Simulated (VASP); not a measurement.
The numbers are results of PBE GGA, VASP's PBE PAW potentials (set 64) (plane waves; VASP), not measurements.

A VASP calculation is set up with these files.

File POSCAR:
```
MnSb
11.1922870
  0.1804197813  -0.3124962349   0.0000000000
  0.1804197813   0.3124962349   0.0000000000
  0.0000000000   0.0000000000   0.4999999829
Mn Sb
2 2
Cart
  0.1804197813   0.3124962349   0.2499999914
  0.1804197813   0.3124962349   0.0000000000
  0.1804197813   0.1041656200   0.1249999957
  0.1804197813  -0.1041656200   0.3749999872
```

KPOINTS:
```
Automatic mesh
0
Gamma
8 8 6
0 0 0
```

**INCAR**
```
ALGO=Normal
EDIFF=1E-7
ENCUT=480
GGA=PE
ISIF=2
ISMEAR=1
ISPIN=2
LASPH=.TRUE.
LCHARG=.FALSE.
LMAXMIX=4
LORBIT=10
LREAL=.FALSE.
LWAVE=.FALSE.
MAGMOM=3.2 3.2 -0.1 -0.1
NELM=100
PREC=Accurate
SIGMA=0.1
SYSTEM=MnSb
```

POTCAR, in this order: Mn_pv Sb (PBE.64 set). Program: vasp_std.

Problem. What will the output report for the number of irreducible k-points (NKPTS), number of bands (NBANDS), largest plane-wave count, number of space-group operations, FFT grid (NGX, NGY, NGZ)?

Solution. 
```yaml
number of irreducible k-points (NKPTS): 40
number of bands (NBANDS): 25
largest_plane_wave_count: 1910
number_of_space_group_operations: 24
FFT grid (NGX, NGY, NGZ): 30 × 30 × 40
```

The compound is MnSb in the NiAs type structure. This cell was strained or had an atom moved on purpose.
